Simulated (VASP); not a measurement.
These are PW91 GGA, VASP's PBE PAW potentials (set 64) (plane waves; VASP) values and carry that method's errors.

A VASP calculation is set up with these files.

File KPOINTS:
```
Regular mesh
0
gamma
11 11 11
```

**POSCAR**
```
HgS
4.1590330
  0.0000000000   0.7071067194   0.7071067194
  0.7071067194   0.0000000000   0.7071067194
  0.7071067194   0.7071067194   0.0000000000
Hg S
1 1
Direct
  0.0000000000   0.0000000000   0.0000000000
  0.2500000000   0.2500000000   0.2500000000
```

**INCAR**
```
! general
SYSTEM =HgS
PREC   =Accurate
ENCUT  =520
LREAL  =.FALSE.
LASPH  =.TRUE.

! electronic loop
EDIFF  =1E-7
NELM   =100
ALGO   =Normal
LMAXMIX=6

! smearing
ISMEAR =1
SIGMA  =0.1

! functional
GGA    =91

! ions
ISIF   =2

! output
LWAVE  =.FALSE.
LCHARG =.FALSE.
```

POTCAR, in this order: Hg S (PBE.64 set). Program: vasp_std.

Unless said otherwise, spin-orbit coupling is left out, though it shifts the bands of the heavy elements here.

Problem. Predict the energy per atom (σ→0), pressure, band gap (on the k-mesh).

Solution. 
```json
{
  "energy per atom (σ→0)": "-2.289 eV/atom",
  "band gap (on the k-mesh)": "none (metal, semimetal or under 0.01 eV)",
  "pressure": "3.66 GPa"
}
```

### OSZICAR
```
...
DAV:  10    -0.457793529881E+01   -0.29079E-04   -0.31261E-04  1556   0.211E-01    0.725E-02
DAV:  11    -0.457793832203E+01   -0.30232E-05   -0.20254E-05  1696   0.368E-02    0.743E-02
DAV:  12    -0.457793855248E+01   -0.23045E-06   -0.25403E-06  1566   0.109E-02    0.591E-02
DAV:  13    -0.457795594289E+01   -0.17390E-04   -0.22707E-05  1461   0.482E-02    0.535E-02
DAV:  14    -0.457795545485E+01    0.48804E-06   -0.63254E-07  1771   0.909E-03    0.461E-02
DAV:  15    -0.457795314259E+01    0.23123E-05   -0.62560E-06  1461   0.168E-02    0.910E-03
DAV:  16    -0.457795318255E+01   -0.39954E-07   -0.33162E-07  1696   0.446E-03
   1 F= -.45779532E+01 E0= -.45779991E+01  d E =0.137766E-03
```

The compound is HgS in the zinc blende structure, metacinnabar; cinnabar is the stable form. This cell is one point of a volume scan, at 0.94 of the reference volume.
